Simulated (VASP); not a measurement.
# SiF₂: self-consistent run

SiF₂, molecule in box, 3 atoms in the cell. PBE; PAW potentials F, Si (PBE set).

The cell is changed on purpose: last atom moved by 0.04 Å along z.

What the run is for: forces.

## Input

INCAR:
```
SYSTEM = SiF2
ADDGRID = .False.
ALGO = Normal
EDIFF = 1E-8
EFERMI = MIDGAP
ENCUT = 720
GGA = PE
GGA_COMPAT = .False.
ISIF = 0
ISMEAR = 0
LASPH = .True.
LCHARG = .False.
LREAL = .False.
LWAVE = .False.
NBANDS = 31
NELM = 120
NELMDL = -8
PREC = Accurate
SIGMA = 0.03
```

KPOINTS:
```
k-points
0
Gamma
  1 1 1
```

POSCAR:
```
SiF2
1.0
   11.0000000000      0.0000000000      0.0000000000
    0.0000000000     12.0000000000      0.0000000000
    0.0000000000      0.0000000000     10.0000000000
F Si
2 1
Direct
    0.5238590900      0.6037166700      0.5313750000
    0.5477045500      0.3997833300      0.5185050000
    0.4546590900      0.4959500000      0.4794250000
```

Commands:
```
cat potpaw_PBE.64/F/POTCAR potpaw_PBE.64/Si/POTCAR > POTCAR
mpirun -np 1 vasp_gam > vasp.out
```

## Result

- Gap on the mesh (eV): 4.143
- Fermi level (eV): -4.822

Levels at the zone centre (eV from the valence top there):

| 1 | 2 | 3 |
|---|---|---|
| -3.021 | 0.000 | 4.143 |

The largest force is 1.441 eV/A.

VASP 6.6.1 took 150 s on 1 core (AMD EPYC 9R45 (Zen 5)), a shared host.
